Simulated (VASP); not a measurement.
# Bi with LDA: from relaxation to properties, part 3 of 6

Wanted: the relaxed cell of Bi and its properties. The start is a computed cell from the Materials Project.

VASP 6.6.1; LDA; plane waves and PAW (Bi_d).

Still holding for the runs below: The k-mesh is coarse for a metal.

So far. Step 4 (Second relaxation): It ends with a largest force of 0.004 eV/Å and a pressure of 0.01 GPa. The volume moved by only 0.03 %, so the volume is settled. Step 5 (Single point with fields (LDA)): In this run the pressure is 0.01 GPa, small enough to go on; single stress components reach 0.03 GPa.

The starting crystal is not the ambient structure of Bi (space group No. 166); it is a model or a phase of other conditions.

## Step 6: Bands along the symmetry lines (LDA)

Levels along the symmetry lines show where the bands peak and cross; KPOINTS_OPT computes them in the converged potential.

Contents of INCAR:

```
SYSTEM = Bi
PREC = Accurate
ENCUT = 400
EDIFF = 1E-06
NELM = 100
ISMEAR = 1
SIGMA = 0.2
LREAL = .FALSE.
ALGO = Normal
GGA = CA
NBANDS = 45
LORBIT = 11
LWAVE = .FALSE.
LCHARG = .FALSE.
KPAR = 4
```

Contents of POSCAR:

```
Bi
1.0
    4.6227877543      0.0000000000      0.0624934305
    0.0000000000      4.5181855656      0.0000000000
   -0.2578402214      0.0000000000      6.2533781884
Bi
4
Direct
    0.7502975842      0.7500000000      0.7511220644
    0.2497024158      0.2500000000      0.2488779356
    0.7489804145      0.7500000000      0.2511212167
    0.2510195855      0.2500000000      0.7488787833
```

Contents of KPOINTS:

```
Automatic mesh
0
Gamma
4 4 3
0 0 0
```

Contents of KPOINTS_OPT:

```
Line mode
16
Line-mode
Reciprocal
  0.00000000   0.00000000   0.00000000 GAMMA
  0.00000000   0.00000000   0.50000000 Y

  0.00000000   0.00000000   0.50000000 Y
 -0.49014955   0.00000000   0.51837184 H

 -0.49014955   0.00000000   0.51837184 H
 -0.50000000   0.00000000   0.50000000 C

 -0.50000000   0.00000000   0.50000000 C
 -0.50000000   0.50000000   0.50000000 E

 -0.50000000   0.50000000   0.50000000 E
 -0.50985045   0.50000000   0.48162816 M1

 -0.50985045   0.50000000   0.48162816 M1
 -0.50000000   0.50000000   0.00000000 A

 -0.50000000   0.50000000   0.00000000 A
 -0.50000000   0.00000000   0.00000000 X

 -0.50000000   0.00000000   0.00000000 X
 -0.50985045   0.00000000   0.48162816 H1

 -0.49014955   0.50000000   0.51837184 M
  0.00000000   0.50000000   0.50000000 D

  0.00000000   0.50000000   0.50000000 D
  0.00000000   0.50000000   0.00000000 Z

  0.00000000   0.00000000   0.50000000 Y
  0.00000000   0.50000000   0.50000000 D
```

The projector-augmented-wave data sets are Bi_d (LDA family, release 64).

The run is started by

```bash
$ mpirun -np 4 vasp_std
```

Log:

```text
[... set-up lines as in an earlier step ...]
 entering main loop
       N       E                     dE             d eps       ncg     rms          rms(c)
DAV:   1     0.683601154232E+03    0.68360E+03   -0.26485E+04  1895   0.141E+03
DAV:   2     0.630189968670E+02   -0.62058E+03   -0.60148E+03  1898   0.434E+02
DAV:   3    -0.145298646843E+02   -0.77549E+02   -0.76048E+02  2182   0.169E+02
DAV:   4    -0.181446914141E+02   -0.36148E+01   -0.35984E+01  2215   0.396E+01
DAV:   5    -0.183298964977E+02   -0.18521E+00   -0.18519E+00  2628   0.788E+00    0.127E+00
DAV:   6    -0.183100491812E+02    0.19847E-01   -0.57225E-02  2606   0.166E+00    0.731E-01
DAV:   7    -0.183011624793E+02    0.88867E-02   -0.20647E-02  2531   0.116E+00    0.156E-01
DAV:   8    -0.183009234685E+02    0.23901E-03   -0.30182E-03  2284   0.502E-01    0.209E-02
DAV:   9    -0.183009028119E+02    0.20657E-04   -0.17111E-04  2411   0.115E-01    0.106E-02
DAV:  10    -0.183009037227E+02   -0.91084E-06   -0.16618E-05  2651   0.243E-02    0.184E-03
DAV:  11    -0.183009037836E+02   -0.60850E-07   -0.13169E-06  1481   0.998E-03
   1 F= -.18300904E+02 E0= -.18303134E+02  d E =0.669177E-02
 Start KPOINTS_OPT (optional k-point list driver)
k-point batch [1-21\176]
       N       E                     dE             ncg
DAV:   1     0.203326191747E+04   -0.66953E+04     1898
DAV:   2    -0.109840356371E+05   -0.13017E+05     1906
DAV:   3    -0.126145276436E+05   -0.16305E+04     2180
DAV:   4    -0.126905038006E+05   -0.75976E+02     2163
DAV:   5    -0.126943969958E+05   -0.38932E+01     2589
DAV:   6    -0.126944945766E+05   -0.97581E-01     2671
DAV:   7    -0.126944965510E+05   -0.19744E-02     2675
DAV:   8    -0.126944966014E+05   -0.50387E-04     2773
DAV:   9    -0.126944966021E+05   -0.74288E-06     1475
[...]
k-point batch [169-176\176]
       N       E                     dE             ncg
DAV:   1     0.126060604267E+05   -0.86307E+04      728
DAV:   2     0.778014770925E+04   -0.48259E+04      720
DAV:   3     0.717851497998E+04   -0.60163E+03      807
DAV:   4     0.714945826086E+04   -0.29057E+02      870
DAV:   5     0.714796342528E+04   -0.14948E+01      988
DAV:   6     0.714792807424E+04   -0.35351E-01     1038
DAV:   7     0.714792735303E+04   -0.72121E-03      976
DAV:   8     0.714792733366E+04   -0.19375E-04     1052
DAV:   9     0.714792733337E+04   -0.28686E-06      580
```

Wall time 2 min (4 MPI ranks of AMD EPYC 7R43, shared host); peak memory 0.82 GiB.

OUTCAR, selected parts (step 6):

```text
   k-points           NKPTS =     21   k-points in BZ     NKDIM =     21   number of bands    NBANDS=     45

   NELECT =      60.0000    total number of electrons

 E-fermi :   7.0296

 k-point     1 :       0.0000    0.0000    0.0000
  band No.  band energies     occupation
    ...
     26       3.4553      2.00000
     27       3.6983      2.00000
     28       5.1473      2.00000
     29       5.5881      2.00000
     30       5.7686      2.00000
     31       9.5197     -0.00000
     32       9.8469     -0.00000
     33       9.9344     -0.00000
     34      10.7988     -0.00000
     35      12.0672      0.00000
    ...

  Total       -0.0184042      0.0102784      0.0190706      0.0000000      0.0000000      0.0193327
  in kB       -0.2256332      0.1260117      0.2338034      0.0000000      0.0000000      0.2370162
  external PRESSURE =       0.0447273 kB  Pullay stress =       0.0000000 kB

 POSITION                                       TOTAL-FORCE (eV/Angst)
 -----------------------------------------------------------------------------------
      3.27480      3.38864      4.74394        -0.000103      0.000000     -0.002199
      1.09015      1.12955      1.57193         0.000103     -0.000000      0.002199
      3.39763      3.38864      1.61716         0.002801     -0.000000     -0.002393
      0.96732      1.12955      4.69871        -0.002801     -0.000000      0.002393
 -----------------------------------------------------------------------------------
    total drift:                                0.000000      0.000000     -0.000000

  FREE ENERGIE OF THE ION-ELECTRON SYSTEM (eV)
  ---------------------------------------------------
  free  energy   TOTEN  =       -18.3009037836 eV

  energy  without entropy=      -18.3075955581  energy(sigma->0) =      -18.30313438

[... 11 parts as in an earlier step ...]

[... 5 further parts left out ...]
```

Spin-orbit coupling is off here; it can split and shift levels that hold much weight on Bi by tenths of an eV or more.

This step gave:

```yaml
bands: 45
pressure: 0.004473 GPa
```

The electronic bands at the labelled points (eV, zero at the Fermi level; # counts the bands kept in this run):

| point | #5 | #6 | #7 | #8 | #9 | #10 | #11 | #12 |
| --- | --- | --- | --- | --- | --- | --- | --- | --- |
| Γ | -3.33 | -1.88 | -1.44 | -1.26 | 2.49 | 2.82 | 2.90 | 3.77 |
| 0.47 of the way | -3.13 | -1.89 | -1.63 | -0.72 | 1.66 | 2.67 | 3.04 | 3.13 |
| Y | -2.47 | -2.47 | -1.72 | -1.72 | 2.19 | 2.19 | 3.31 | 3.31 |
| 0.53 of the way | -1.85 | -1.85 | -1.30 | -1.25 | 1.01 | 1.57 | 1.66 | 1.81 |
| H | -0.44 | -0.44 | -0.38 | -0.37 | -0.33 | -0.29 | -0.18 | -0.14 |
| 0.47 of the way | -0.41 | -0.39 | -0.37 | -0.35 | -0.31 | -0.25 | -0.21 | -0.17 |
| C | -0.35 | -0.35 | -0.34 | -0.33 | -0.30 | -0.29 | -0.24 | -0.24 |
| 0.53 of the way | -3.38 | -3.38 | -0.07 | -0.07 | 0.17 | 0.17 | 3.56 | 3.56 |
| E | -4.46 | -4.46 | 0.25 | 0.25 | 0.25 | 0.25 | 5.56 | 5.56 |
| 0.47 of the way | -4.43 | -4.43 | 0.15 | 0.15 | 0.36 | 0.36 | 5.48 | 5.48 |
| M1 | -4.40 | -4.40 | 0.03 | 0.03 | 0.48 | 0.48 | 5.38 | 5.38 |
| 0.47 of the way | -3.65 | -3.65 | -2.33 | -2.33 | 3.40 | 3.40 | 3.53 | 3.53 |
| A | -3.58 | -3.58 | -3.13 | -3.13 | 2.61 | 2.61 | 4.74 | 4.74 |
| 0.47 of the way | -3.72 | -3.71 | -2.09 | -2.08 | 2.69 | 2.70 | 3.47 | 3.47 |
| X | -1.30 | -1.29 | -1.19 | -1.17 | 0.98 | 1.01 | 1.11 | 1.12 |
| 0.53 of the way | -1.05 | -1.04 | -0.95 | -0.92 | 0.42 | 0.42 | 0.62 | 0.63 |
| H1 | -0.44 | -0.44 | -0.38 | -0.37 | -0.33 | -0.29 | -0.18 | -0.14 |
| jump to M | -4.40 | -4.40 | 0.03 | 0.03 | 0.48 | 0.48 | 5.38 | 5.38 |
| 0.47 of the way | -3.34 | -3.34 | -0.02 | -0.02 | 0.15 | 0.15 | 3.26 | 3.26 |
| D | -0.63 | -0.63 | -0.39 | -0.39 | -0.39 | -0.39 | -0.11 | -0.11 |
| 0.53 of the way | -1.29 | -1.29 | -1.11 | -1.11 | 0.32 | 0.32 | 0.53 | 0.53 |
| Z | -1.48 | -1.48 | -1.33 | -1.33 | 0.84 | 0.84 | 0.92 | 0.92 |
| jump to Y | -2.47 | -2.47 | -1.72 | -1.72 | 2.19 | 2.19 | 3.31 | 3.31 |
| 0.53 of the way | -1.88 | -1.88 | -1.24 | -1.24 | 1.31 | 1.31 | 1.50 | 1.50 |
| D | -0.63 | -0.63 | -0.39 | -0.39 | -0.39 | -0.39 | -0.11 | -0.11 |

There is no gap at this level.

## Step 7: Density of states (LDA)

Here the states are counted by energy and projected on the atoms. The mesh is finer than in the run before.

INCAR, as its differences from that of step 6:

```diff
@@ -5,3 +5,3 @@
 NELM = 100
-ISMEAR = 1
+ISMEAR = -5
 SIGMA = 0.2
@@ -15 +15,2 @@
 KPAR = 4
+NEDOS = 2001
```

POSCAR is that of step 6.

Contents of KPOINTS:

```
Automatic mesh
0
Gamma
6 6 5
0 0 0
```

The run is started by

```bash
$ mpirun -np 4 vasp_std
```

Log:

```text
[... set-up lines as in an earlier step ...]
 entering main loop
       N       E                     dE             d eps       ncg     rms          rms(c)
DAV:   1     0.684445928651E+03    0.68445E+03   -0.26489E+04  5794   0.140E+03
DAV:   2     0.639796632855E+02   -0.62047E+03   -0.60210E+03  5768   0.436E+02
DAV:   3    -0.142519981618E+02   -0.78232E+02   -0.76831E+02  6663   0.170E+02
DAV:   4    -0.179117682853E+02   -0.36598E+01   -0.36441E+01  6665   0.397E+01
DAV:   5    -0.180985831424E+02   -0.18681E+00   -0.18677E+00  7844   0.791E+00    0.125E+00
DAV:   6    -0.180797167689E+02    0.18866E-01   -0.61968E-02  8009   0.168E+00    0.717E-01
DAV:   7    -0.180714953958E+02    0.82214E-02   -0.21133E-02  7705   0.117E+00    0.153E-01
DAV:   8    -0.180712654816E+02    0.22991E-03   -0.34489E-03  6955   0.542E-01    0.259E-02
DAV:   9    -0.180712306431E+02    0.34838E-04   -0.23545E-04  7208   0.141E-01    0.119E-02
DAV:  10    -0.180712018892E+02    0.28754E-04   -0.20667E-05  8369   0.319E-02    0.173E-03
DAV:  11    -0.180712032359E+02   -0.13467E-05   -0.16743E-06  4578   0.139E-02    0.155E-03
DAV:  12    -0.180712062716E+02   -0.30357E-05   -0.30399E-07  3665   0.561E-03    0.659E-04
DAV:  13    -0.180712068478E+02   -0.57619E-06   -0.10719E-07  3610   0.462E-03
   1 F= -.18071207E+02 E0= -.18071207E+02  d E =0.000000E+00
 -----------------------------------------------------------------------------
|                                                                             |
|           W    W    AA    RRRRR   N    N  II  N    N   GGGG   !!!           |
|           W    W   A  A   R    R  NN   N  II  NN   N  G    G  !!!           |
|           W    W  A    A  R    R  N N  N  II  N N  N  G       !!!           |
|           W WW W  AAAAAA  RRRRR   N  N N  II  N  N N  G  GGG   !            |
|           WW  WW  A    A  R   R   N   NN  II  N   NN  G    G                |
|           W    W  A    A  R    R  N    N  II  N    N   GGGG   !!!           |
|                                                                             |
|     Tetrahedron method does not include variations of the Fermi             |
|     occupations, so forces and stress will be inaccurate. We suggest        |
|     using a different smearing scheme ISMEAR = 1 or 2 for metals in         |
|     relaxations.                                                            |
|                                                                             |
 -----------------------------------------------------------------------------
```

Elapsed: 55 s, on 4 MPI ranks; peak memory 1 GiB; 3.5 min of CPU time.

OUTCAR, selected parts (step 7):

```text
   k-points           NKPTS =     64   k-points in BZ     NKDIM =     64   number of bands    NBANDS=     45

   NELECT =      60.0000    total number of electrons

 E-fermi :   6.9236

 k-point     1 :       0.0000    0.0000    0.0000
  band No.  band energies     occupation
    ...
     26       3.4537      2.00000
     27       3.6953      2.00000
     28       5.1466      2.00000
     29       5.5858      2.00000
     30       5.7641      2.00799
     31       9.5180      0.00000
     32       9.8432      0.00000
     33       9.9335      0.00000
     34      10.7978      0.00000
     35      12.0616      0.00000
    ...

  Total       -1.4041791     -0.6996109      2.5293190      0.0000000      0.0000000      0.3486353
  in kB      -17.2150527     -8.5771390     31.0091221      0.0000000      0.0000000      4.2742233
  external PRESSURE =       1.7389768 kB  Pullay stress =       0.0000000 kB

 POSITION                                       TOTAL-FORCE (eV/Angst)
 -----------------------------------------------------------------------------------
      3.27480      3.38864      4.74394         0.009003     -0.000000     -0.002866
      1.09015      1.12955      1.57193        -0.009003      0.000000      0.002866
      3.39763      3.38864      1.61716         0.008169     -0.000000     -0.003301
      0.96732      1.12955      4.69871        -0.008169     -0.000000      0.003301
 -----------------------------------------------------------------------------------
    total drift:                                0.000000      0.000000     -0.000000

  FREE ENERGIE OF THE ION-ELECTRON SYSTEM (eV)
  ---------------------------------------------------
  free  energy   TOTEN  =       -18.0712068478 eV

  energy  without entropy=      -18.0712068478  energy(sigma->0) =      -18.07120685

[... 7 parts as in an earlier step ...]

[... 9 further parts left out ...]
```

With tetrahedra the forces and stress of a metal are not exact derivatives of the energy.

Numbers from this step:

```
SCF cycles                                           : 13
irreducible k-points                                 : 64
free energy (TOTEN)                                  : -18.07 eV
Fermi energy                                         : 6.924 eV
pressure                                             : 0.1739 GPa
DOS at the Fermi level, one point of the energy grid : 0.4421 states/eV/cell
```

The density of states has structure finer than the step of the table below, so its rows give means over 0.5 eV, whole bins alone (the curve runs from -12.0 to 4.25 eV). Peaks (eV: height): total -11.35: 3.17, -10.42: 3.15, -2.62: 3.64, -0.15: 2.31; Bi p -2.62: 1.61, -1.93: 1.52, -0.15: 1.02; Bi s -11.35: 2.20, -10.42: 2.29; Bi d -0.92: 0.0628, -0.15: 0.0613.

States under -12.0 eV and over 4.3 eV are left out. Density of states against energy, zero at the Fermi level; means over each step; values in states/eV/cell:

| energy (eV) | total | Bi p | Bi s | Bi d |
| --- | --- | --- | --- | --- |
| -11.5 | 2.65 | 0.0492 | 1.83 | 0.0131 |
| -11.0 | 2.00 | 0.0343 | 1.41 | 0.0133 |
| -10.5 | 2.26 | 0.0572 | 1.64 | 0.0120 |
| -10.0 | 2.26 | 0.0535 | 1.69 | 0.0133 |
| -9.5 | 1.64 | 0.0391 | 1.26 | 0.00895 |
| -9.0 | 0.915 | 0.0249 | 0.718 | 0.00316 |
| -8.5 | 0.530 | 0.0144 | 0.429 | 0.00103 |
| -8.0 | 0.278 | 0.00623 | 0.234 | 1.7e-4 |
| -7.5 | 0.0572 | 8.4e-4 | 0.0498 | 0 |
| -7.0 | 0 | 0 | 0 | 0 |
| -6.5 | 0 | 0 | 0 | 0 |
| -6.0 | 0 | 0 | 0 | 0 |
| -5.5 | 2.9e-4 | 1.1e-4 | 0 | 0 |
| -5.0 | 0.332 | 0.131 | 0.00290 | 0.00122 |
| -4.5 | 1.26 | 0.507 | 0.0146 | 0.00768 |
| -4.0 | 1.74 | 0.714 | 0.0279 | 0.0150 |
| -3.5 | 2.54 | 1.08 | 0.0471 | 0.0250 |
| -3.0 | 3.08 | 1.34 | 0.0710 | 0.0349 |
| -2.5 | 3.34 | 1.48 | 0.103 | 0.0453 |
| -2.0 | 3.14 | 1.41 | 0.117 | 0.0499 |
| -1.5 | 2.97 | 1.37 | 0.115 | 0.0511 |
| -1.0 | 2.71 | 1.26 | 0.115 | 0.0584 |
| -0.5 | 1.89 | 0.874 | 0.0994 | 0.0448 |
| 0.0 | 1.25 | 0.556 | 0.0792 | 0.0328 |
| 0.5 | 2.06 | 0.946 | 0.123 | 0.0600 |
| 1.0 | 2.18 | 1.01 | 0.109 | 0.0713 |
| 1.5 | 2.16 | 1.01 | 0.102 | 0.0773 |
| 2.0 | 2.22 | 1.03 | 0.0922 | 0.0872 |
| 2.5 | 2.42 | 1.10 | 0.0878 | 0.106 |
| 3.0 | 2.70 | 1.16 | 0.0806 | 0.138 |
| 3.5 | 2.91 | 1.22 | 0.0690 | 0.161 |
| 4.0 | 2.89 | 1.20 | 0.0510 | 0.166 |

The finer mesh and the other smearing move the Fermi level by -0.11 eV from the 4×4×3 run, one measure of the sampling error in the zero of the bands above. Of the states within 0.3 eV of the Fermi level, the largest shares in the PAW spheres are Bi p 45 % and Bi s 6 %. The rest lies in smaller channels or between the spheres.

[end of part 3 of 6]

[Lines on the potential files, build, host, timing and source positions are cut from VASP's logs without a mark.]

[Logs are printed without paths, hosts, clocks, repeated set-up lines and the standing remarks that a program may print on its own settings, such as how far it seeks lower states.]

[Hosts, paths, dates, database ids (printed as entryN), source tags and the programs' standing remarks are cut or masked in the printed files.]

[A measured line is paired with the nearest computed mode of its activity, which favours agreement.]

[In band tables of VASP the shares of atoms and orbitals are scaled to a sum of 1 inside the atoms' spheres.]
